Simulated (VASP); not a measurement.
# SbRh (P4/mmm) in VASP: single point with PBE

Aim: the single point of SbRh with PBE.

Program: VASP 6.6.1. These are calculated values, not measurements. Logs are shortened: lines on timing, memory, paths and dates and some standing lists are left out, and cuts for length are marked.

**1. The cell of the first run**

Symmetry: P4/mmm, No. 123, tetragonal system. The conventional cell has a = 3.107 Å, b = 3.107 Å, c = 4.393 Å, α = 90.00°, β = 90.00°, γ = 90.00°. Sb (site symmetry 4/mmm) has 4 Sb at 3.11 Å and 8 Rh at 3.11 Å within 4.1 Å. Within 4.1 Å of Rh (site symmetry 4/mmm) lie 4 Rh at 3.11 Å and 8 Sb at 3.11 Å.

**2. Single point, PBE**

Contents of INCAR:

```
SYSTEM = SbRh
  PREC = Accurate
  ENCUT = 500
  EDIFF = 1E-6
  ISMEAR = 0
  SIGMA = 0.1
  LREAL = .False.
  LASPH = .True.
  NELM = 120
  ALGO = Normal
  ISIF = 2
  LWAVE = .False.
  LCHARG = .False.
  GGA = PE
  NBANDS = 17
  GGA_COMPAT = .False.
```

Contents of KPOINTS:

```
Automatic mesh
0
Gamma
  6 6 4
  0 0 0
```

Contents of POSCAR:

```
SbRh
1.0
    3.1065712600      0.0000000000      0.0000000000
    0.0000000000      3.1065712600      0.0000000000
    0.0000000000      0.0000000000      4.3933552100
Sb Rh
1 1
Direct
    0.5000000000      0.5000000000      0.5000000000
    0.0000000000      0.0000000000      0.0000000000
```

Potentials or basis: VASP PAW PBE potentials, release 64 (Sb, Rh_pv).

Run with:

```
$ cat potpaw_PBE.64/Sb/POTCAR potpaw_PBE.64/Rh_pv/POTCAR > POTCAR
$ mpirun -np 1 vasp_std > vasp.out
```

OUTCAR:

```text
SYSTEM = SbRh
   PREC = Accurate
   ENCUT = 500
   EDIFF = 1E-6
   ISMEAR = 0
   LREAL = .False.
   LASPH = .True.
   NELM = 120
   ISIF = 2
   GGA = PE

 ion  position               nearest neighbor table
   1  0.500  0.500  0.500-   2 3.11   2 3.11   2 3.11   2 3.11   2 3.11   2 3.11   2 3.11   2 3.11

   2  0.000  0.000  0.000-   1 3.11   1 3.11   1 3.11   1 3.11   1 3.11   1 3.11   1 3.11   1 3.11

  LATTYP: Found a simple tetragonal cell.
 ALAT       =     3.1065712600
 C/A-ratio  =     1.4142135629

  Lattice vectors:

 A1 = (   3.1065712600,   0.0000000000,   0.0000000000)
 A2 = (   0.0000000000,   3.1065712600,   0.0000000000)
 A3 = (   0.0000000000,   0.0000000000,   4.3933552100)

Analysis of symmetry for initial positions (statically):
=====================================================================
 Subroutine PRICEL returns:
 Original cell was already a primitive cell.

 Routine SETGRP: Setting up the symmetry group for a
 simple tetragonal supercell.

 Subroutine GETGRP returns: Found 16 space group operations
 (whereof 16 operations were pure point group operations)
 out of a pool of 16 trial point group operations.

The static configuration has the point symmetry D_4h.

Analysis of symmetry for dynamics (positions and initial velocities):
=====================================================================
 Subroutine PRICEL returns:
 Original cell was already a primitive cell.

 Routine SETGRP: Setting up the symmetry group for a
 simple tetragonal supercell.

 Subroutine GETGRP returns: Found 16 space group operations
 (whereof 16 operations were pure point group operations)
 out of a pool of 16 trial point group operations.

The dynamic configuration has the point symmetry D_4h.

 Subroutine INISYM returns: Found 16 space group operations
 (whereof 16 operations are pure point group operations),
 and found     1 'primitive' translations

----------------------------------------------------------------------------------------

                                     Primitive cell

  volume of cell :      42.3993

  direct lattice vectors                    reciprocal lattice vectors
     3.106571260  0.000000000  0.000000000     0.321898298  0.000000000  0.000000000
     0.000000000  3.106571260  0.000000000     0.000000000  0.321898298  0.000000000
     0.000000000  0.000000000  4.393355210     0.000000000  0.000000000  0.227616469

  length of vectors
     3.106571260  3.106571260  4.393355210     0.321898298  0.321898298  0.227616469

  position of ions in fractional coordinates (direct lattice)
     0.500000000  0.500000000  0.500000000
     0.000000000  0.000000000  0.000000000

  ion indices of the primitive-cell ions
   primitive index   ion index
                 1           1
                 2           2

----------------------------------------------------------------------------------------

 KPOINTS: Automatic mesh

Automatic generation of k-mesh.
 Grid dimensions read from file:
 generate k-points for:    6    6    4

 Generating k-lattice:

  Cartesian coordinates                     Fractional coordinates (reciprocal lattice)
     0.053649716  0.000000000  0.000000000     0.166666667  0.000000000  0.000000000
     0.000000000  0.053649716  0.000000000     0.000000000  0.166666667  0.000000000
     0.000000000  0.000000000  0.056904117     0.000000000  0.000000000  0.250000000

  Length of vectors
     0.053649716  0.053649716  0.056904117

  Shift w.r.t. Gamma in fractional coordinates (k-lattice)
     0.000000000  0.000000000  0.000000000

 Subroutine IBZKPT returns following result:
 ===========================================

 Found     30 irreducible k-points:

 Following reciprocal coordinates:
            Coordinates               Weight
  0.000000  0.000000  0.000000      1.000000
  0.166667  0.000000  0.000000      4.000000
  0.333333  0.000000  0.000000      4.000000
  0.500000  0.000000  0.000000      2.000000
  0.166667  0.166667  0.000000      4.000000
  0.333333  0.166667  0.000000      8.000000
[... 16 lines left out ...]
  0.333333  0.000000  0.500000      4.000000
  0.500000  0.000000  0.500000      2.000000
 [... further k-points ...]
   k-points           NKPTS =     30   k-points in BZ     NKDIM =     30   number of bands    NBANDS=     17
   number of dos      NEDOS =    301   number of ions     NIONS =      2
   total plane-waves  NPLWV =  18432
   dimension x,y,z NGX =    24 NGY =   24 NGZ =   32
   dimension x,y,z NGXF=    48 NGYF=   48 NGZF=   64
   ions per type =               1   1
   NGX,Y,Z   is equivalent  to a cutoff of  12.84, 12.84, 12.11 a.u.
   NGXF,Y,Z  is equivalent  to a cutoff of  25.69, 25.69, 24.22 a.u.
 SYSTEM =  SbRh
   PREC   = accura    normal or accurate (medium, high low for compatibility)
   ISTART =      0    job   : 0-new  1-cont  2-samecut
   ICHARG =      2    charge: 1-file 2-atom 10-const
   ISPIN  =      1    spin polarized calculation?
   LNONCOLLINEAR =      F non collinear calculations
   LSORBIT =      F    spin-orbit coupling
   LASPH  =      T    aspherical Exc in radial PAW
   ENCUT  =  500.0 eV  36.75 Ry    6.06 a.u.   5.66  5.66  8.01*2*pi/ulx,y,z
   NELM   =    120;   NELMIN=  2; NELMDL= -5     # of ELM steps
   EDIFF  = 0.1E-05   stopping-criterion for ELM
   LREAL  =      F    real-space projection
   EDIFFG = 0.1E-04   stopping-criterion for IOM
   NSW    =      0    number of steps for IOM
   IBRION =     -1    ionic relax: 0-MD 1-quasi-New 2-CG
   NFREE  =      0    steps in history (QN), initial steepest desc. (CG)
   ISIF   =      2    stress and relaxation
   ISYM   =      2    0-nonsym 1-usesym 2-fastsym
   POTIM  = 0.5000    time-step for ionic-motion
   TEBEG  =    0.0;   TEEND  =   0.0 temperature during run
   PSTRESS=    0.0 pullay stress
   NELECT =      20.0000    total number of electrons
   NUPDOWN=      -1.0000    fix difference up-down
   EMIN   =  10.00;   EMAX   =-10.00  energy-range for DOS
   EFERMI =   0.00;   METHOD = LEGACY
   ISMEAR =     0;   SIGMA  =   0.10  broadening in eV -4-tet -1-fermi 0-gaus
   EFERMI_NEDOS =   21; number of points for ismear=-14 and -15
   IALGO  =     38    algorithm
   IMIX   =      4    mixing-type and parameters
     AMIX     =   0.40;   BMIX     =  1.00
     AMIX_MAG =   1.60;   BMIX_MAG =  1.00
  volume/ion in A,a.u.               =      21.20       143.06
  Fermi-wavevector in a.u.,A,eV,Ry     =   1.274379  2.408227 22.096421  1.624041
  Thomas-Fermi vector in A             =   2.407150
   LORBIT       =      0    0 simple, 1 ext, 2 COOP (PROOUT), +10 PAW based schemes
   GGA     = PE    functional components
   LHFCALC =     F    Hartree Fock is set to
   AEXX    =    0.0000 exact exchange contribution
   IVDW    =     0    specifies the selected vdW correction
   LEPSILON=     F    determine dielectric tensor
   LRPA    =     F    only Hartree local field effects (RPA)
 non-spin polarized calculation
 Gauss-broadening in eV      SIGMA  =   0.10
  energy-cutoff  :      500.00
  volume of cell :       42.40
 maximum number of plane-waves:      1100
 NGX is ok and might be reduce to    24
   NGX = 11   NGY = 11   NGZ = 17

 number of electron      20.0000010 magnetization

 Free energy of the ion-electron system (eV)
  ---------------------------------------------------
  ext. energy  EPLUGINS =         0.00000000
  ---------------------------------------------------
  free energy    TOTEN  =       -10.91998326 eV

  energy without entropy =      -10.89836778  energy(sigma->0) =      -10.90917552

 E-fermi :   8.6958     XC(G=0): -11.3569

 val. band max:        8.6705275020   @ k =   0.3333   0.3333   0.0000
 cond. band min:       8.6987398201   @ k =   0.3333   0.0000   0.2500
 fundamental gap:      0.0282123181
 Fermi energy:         8.6958400681

 k-point     1 :       0.0000    0.0000    0.0000
  band No.  band energies     occupation
      1     -36.8023      2.00000
      2     -36.7318      2.00000
      3     -36.7318      2.00000
      4      -3.3047      2.00000
      5       5.8280      2.00000
      6       6.1208      2.00000
[... 9 lines left out ...]
     16      21.3937      0.00000
     17      22.3583      0.00000

 k-point     2 :       0.1667    0.0000    0.0000
  band No.  band energies     occupation
      1     -36.8003      2.00000
      2     -36.7528      2.00000
      3     -36.7302      2.00000
      4      -2.8759      2.00000
      5       5.8115      2.00000
      6       6.0576      2.00000
[... 9 lines left out ...]
     16      20.6166      0.00000
     17      21.3075      0.00000

 k-point     3 :       0.3333    0.0000    0.0000
  band No.  band energies     occupation
      1     -36.7962      2.00000
      2     -36.7945      2.00000
      3     -36.7268      2.00000
      4      -1.6595      2.00000
      5       4.4054      2.00000
      6       5.3447      2.00000
[... 9 lines left out ...]
     16      18.8072      0.00000
     17      21.2223      0.00000

 k-point     4 :       0.5000    0.0000    0.0000
  band No.  band energies     occupation
      1     -36.8152      2.00000
      2     -36.7942      2.00000
      3     -36.7251      2.00000
      4      -0.4875      2.00000
      5       2.5251      2.00000
      6       5.1539      2.00000
[... 9 lines left out ...]
     16      18.8512      0.00000
     17      19.6959      0.00000
[... 343 lines left out ...]
      1     -36.8015      2.00000
      2     -36.7526      2.00000
      3     -36.7300      2.00000
      4      -2.3418      2.00000
      5       3.1437      2.00000
      6       6.3515      2.00000
[... 9 lines left out ...]
     16      18.9819      0.00000
     17      19.9510      0.00000

 k-point    23 :       0.3333    0.0000    0.5000
  band No.  band energies     occupation
      1     -36.7974      2.00000
      2     -36.7943      2.00000
      3     -36.7268      2.00000
      4      -1.3355      2.00000
      5       4.4757      2.00000
      6       5.0179      2.00000
[... 9 lines left out ...]
     16      20.0884      0.00000
     17      21.6846      0.00000

 k-point    24 :       0.5000    0.0000    0.5000
  band No.  band energies     occupation
      1     -36.8151      2.00000
      2     -36.7954      2.00000
      3     -36.7251      2.00000
      4      -0.5051      2.00000
      5       3.6049      2.00000
      6       5.9537      2.00000
[... 9 lines left out ...]
     16      19.6948      0.00000
     17      21.4130      0.00000

 [... further k-points ...]
[... 5 lines left out ...]
  --------------------------------------------------------------------------------------
  -------------------------------------------------------------------------------------
  Total       -1.8398951     -1.8398951     -6.0766016      0.0000000      0.0000000     -0.0000000
  in kB      -69.5255914    -69.5255914   -229.6214149      0.0000000      0.0000000     -0.0000000
  external PRESSURE =    -122.8908659 kB  Pullay stress =       0.0000000 kB

 VOLUME and BASIS-vectors are now :
 -----------------------------------------------------------------------------
  energy-cutoff  :      500.00
  volume of cell :       42.40
      direct lattice vectors                 reciprocal lattice vectors
     3.106571260  0.000000000  0.000000000     0.321898298  0.000000000  0.000000000
     0.000000000  3.106571260  0.000000000     0.000000000  0.321898298  0.000000000
     0.000000000  0.000000000  4.393355210     0.000000000  0.000000000  0.227616469

 POSITION                                       TOTAL-FORCE (eV/Angst)
 -----------------------------------------------------------------------------------
      1.55329      1.55329      2.19668         0.000000      0.000000      0.000000
      0.00000      0.00000      0.00000         0.000000      0.000000      0.000000
 -----------------------------------------------------------------------------------
    total drift:                                0.000000      0.000000      0.000000

  FREE ENERGIE OF THE ION-ELECTRON SYSTEM (eV)
  ---------------------------------------------------
  free  energy   TOTEN  =       -10.9199832629 eV

  energy  without entropy=      -10.8983677767  energy(sigma->0) =      -10.90917552
```

Wall time 16 s (1 thread of Intel Xeon 8481C, shared host); peak memory 0.16 GiB.

Results:

```
Free energy            : -10.9200 eV
Pressure               : -12.3 GPa
Band gap on the k mesh : zero (bands 10 and 11 overlap by 1.47 eV)
```

Caveat: the stress differs along the axes, from -23 to -7 GPa; spin-orbit coupling is left out, which moves the levels of the heavy elements.

The gap in the log of VASP goes by the Fermi energy; the results here count the filled bands.